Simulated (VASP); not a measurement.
VASP runs on SnPt (space group P1) share one base input (LDA (Ceperley-Alder, Perdew-Zunger), plane waves, VASP's LDA PAW potentials (set 64)) and change the settings named in each case.

INCAR:
```
SYSTEM = SnPt
PREC = Accurate
ENCUT = 300
EDIFF = 1E-6
NELM = 100
ALGO = Normal
LREAL = .FALSE.
LASPH = .TRUE.
ISMEAR = -1
SIGMA = 0.1
LMAXMIX = 6
LWAVE = .FALSE.
LCHARG = .FALSE.
ISIF = 2
```

File KPOINTS:
```
Automatic mesh
0
Gamma
  5 5 4
```

POSCAR:
```
SnPt
1
    4.1440700000     0.0000000000     0.0000000000
   -2.0720350000     3.5888700000     0.0000000000
    0.0000000000     0.0000000000     5.4755800000
Sn Pt
2 2
Direct
  0.6568820000   0.3277610000   0.7441410000
  0.3328290000   0.6788220000   0.2513190000
 -0.0046950000  -0.0128320000   0.4970990000
  0.0149840000   0.0062500000   0.0074400000
```

POTCAR, in this order: Sn_d Pt (LDA.64 set). Program: vasp_std.

```
change                                                                                                                                      E(σ→0) (eV/atom)  pressure (GPa)  largest force (eV/Å)  −TS (eV)
------------------------------------------------------------------------------------------------------------------------------------------  ----------------  --------------  --------------------  --------
base run                                                                                                                                             -6.5763           -4.80                 0.849   -0.0420
GGA = PS, POTCAR Sn_d Pt (PBE.64 set)                                                                                                                -6.1891           -2.11                 0.886   -0.0427
GGA_COMPAT = .FALSE., LNONCOLLINEAR = .TRUE., LSORBIT = .TRUE., MAGMOM = 0.0 0.0 0.0 0.0 0.0 0.0 0.0 0.0 0.0 0.0 0.0 0.0, program vasp_ncl           -6.7653           -4.99                 0.839   -0.0452
KPOINTS 3×3×2 Γ-centred mesh                                                                                                                         -6.6007           -4.81                 0.861   -0.0333
```
 Energies of different potentials or functionals have different zeros.  Unless said otherwise, spin-orbit coupling is left out, though it shifts the bands of the heavy elements here. At 300 eV the pressure can carry a Pulay error.

Left out are runs that ran out of time, are held back, or changed the cell or the kind of run, fixed moments of cells without a moment, rows past the twelfth, gaps on odd meshes, pressures of charged cells and columns that move by less than the noise.

The structure comes from a computed database's SnPt entry; how it stands against other phases isn't given here. The cell was not relaxed at this level, its atoms were moved at random.
